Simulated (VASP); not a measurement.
Crystal: Mg3Sb2.

```
CELL_PARAMETERS angstrom
3.48145 2.01001 6.33676
-3.48145 2.01001 6.33676
0.00000 -4.02003 6.33676
ATOMIC_POSITIONS crystal
Mg 0.05625 0.44375 0.75000
Mg 0.75000 0.05625 0.44375
Mg 0.44375 0.75000 0.05625
Mg 0.94375 0.55625 0.25000
Mg 0.25000 0.94375 0.55625
Mg 0.55625 0.25000 0.94375
Sb 0.85218 0.85218 0.85218
Sb 0.64782 0.64782 0.64782
Sb 0.14782 0.14782 0.14782
Sb 0.35218 0.35218 0.35218
```

The cell was built by a generator and needn't be a form met in nature.

```yaml
Program: VASP 6.6.1
Task: relaxation of cell and atoms
Functional: PBE
Potentials_or_basis: VASP PAW PBE potentials, release 64 (Mg, Sb)
Cutoff: 600 eV
k_mesh: 3 × 3 × 3
Occupations: gaussian, width 0.1 eV
Spin: no spin polarisation
```

At the start: pressure 5.5 GPa; volume 26.61 Å³/atom.

Problem. Where does the relaxation end?

Solution. Over 16 steps the energy falls by 117.0 meV/atom and the volume is 27.74 Å³/atom (+4.3 %); space group R-3c (No. 167, to 0.05 Å).

Step by step:
| step | energy change (eV) | largest force (eV/Å) | pressure (GPa) | volume (Å³) |
| --- | --- | --- | --- | --- |
| 1 | 0.0000 | 0.3043 | 5.50 | 266.06 |
| 2 | -0.5371 | 0.2803 | -0.65 | 302.79 |
| 3 | -0.5433 | 0.2772 | -0.15 | 298.71 |
| 4 | -0.5735 | 0.2706 | -0.15 | 298.36 |
| 5 | -0.6606 | 0.2569 | -0.16 | 297.30 |
| 6 | -0.8187 | 0.2446 | -0.25 | 295.07 |
| 7 | -1.0452 | 0.2559 | -0.58 | 290.24 |
| 8 | -0.7716 | 0.5608 | -0.72 | 278.98 |
| 9 | -1.0586 | 0.3848 | -0.58 | 287.85 |
| 10 | -1.1092 | 0.2851 | -0.32 | 284.56 |
| 11 | -1.1510 | 0.1006 | 0.28 | 277.94 |
| 12 | -1.1576 | 0.0586 | 0.04 | 278.85 |
| 13 | -1.1613 | 0.0209 | -0.35 | 280.45 |
| 14 | -1.1665 | 0.0157 | -0.30 | 279.33 |
| 15 | -1.1701 | 0.0268 | -0.21 | 277.69 |
| 16 | -1.1702 | 0.0288 | -0.20 | 277.43 |

Final structure:
```
Mg Sb
1.0
     3.71685    2.14592    5.79716
    -3.71685    2.14592    5.79716
     0.00000   -4.29185    5.79716
Mg Sb
6 4
Direct
  0.01058 0.48942 0.75000
  0.75000 0.01058 0.48942
  0.48942 0.75000 0.01058
  0.98942 0.51058 0.25000
  0.25000 0.98942 0.51058
  0.51058 0.25000 0.98942
  0.88033 0.88033 0.88033
  0.61967 0.61967 0.61967
  0.11967 0.11967 0.11967
  0.38033 0.38033 0.38033
```

Caveat: the k mesh is coarse (spacing up to 0.36 Å⁻¹), so the values aren't converged.

Run time: the PBE cell relaxation behind this (10 atoms in its input) took 8.3 min (wall time) on one MPI rank of AMD EPYC 9R14 (Zen 4). Command: `mpirun -np 1 vasp_std > vasp.out`. The host was shared with other jobs, which can slow a run.
